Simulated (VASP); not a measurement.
# Ba3InP2: single point with PBE

Crystal: Ba3InP2.

```
CELL_PARAMETERS angstrom
8.25889 0.00000 0.00000
-4.12944 7.15241 0.00000
0.00000 0.00000 4.26274
ATOMIC_POSITIONS crystal
Ba 0.00000 0.50000 0.50000
Ba 0.50000 0.00000 0.50000
Ba 0.50000 0.50000 0.50000
In 0.00000 0.00000 0.00000
P 0.66667 0.33333 0.00000
P 0.33333 0.66667 0.00000
```

The cell was built by a generator and needn't be a form met in nature.

The cell isn't the ideal one: species swapped into the CeAl2Pt3 type (P6/mmm, No. 191).

```json
{
  "Program": "VASP 6.6.1",
  "Task": "single point",
  "Functional": "PBE",
  "Potentials or basis": "VASP PAW PBE potentials, release 64 (Ba_sv, In_d, P)",
  "Cutoff": "520 eV",
  "k mesh": "6 × 6 × 10",
  "Occupations": "gaussian, width 0.1 eV",
  "Spin": "no spin polarisation"
}
```

- Pressure: 0.4 GPa
- Band gap on the k mesh: none (metal or under the smearing width)

Stress tensor (GPa, compression positive):
```
0.32 0.00 0.00
0.00 0.32 0.00
0.00 0.00 0.51
```

Levels at points of the mesh, in eV from the Fermi level:
```tsv
k point	band 23	band 24	band 25	band 26	band 27	band 28	band 29	band 30	band 31	band 32
(0.00, 0.00, 0.00)	-1.15	-0.65	-0.65	0.43	0.89	0.89	0.90	1.57	1.57	1.79
(0.50, 0.00, 0.00)	-1.17	-0.74	-0.40	-0.24	-0.23	0.24	1.35	2.18	2.52	2.88
(0.00, 0.00, 0.50)	-1.68	-1.06	-0.23	-0.23	-0.15	0.88	0.88	1.61	1.61	3.49
(0.50, 0.00, 0.50)	-1.07	-0.90	-0.88	-0.84	-0.75	1.16	1.47	1.48	2.26	2.55
```

It took 17 min on 1 thread of Intel(R) Xeon(R) Platinum 8488C (Sapphire Rapids) (shared host), peak memory 0.6 GiB.

Spin-orbit coupling is left out, which matters for the levels of Ba.
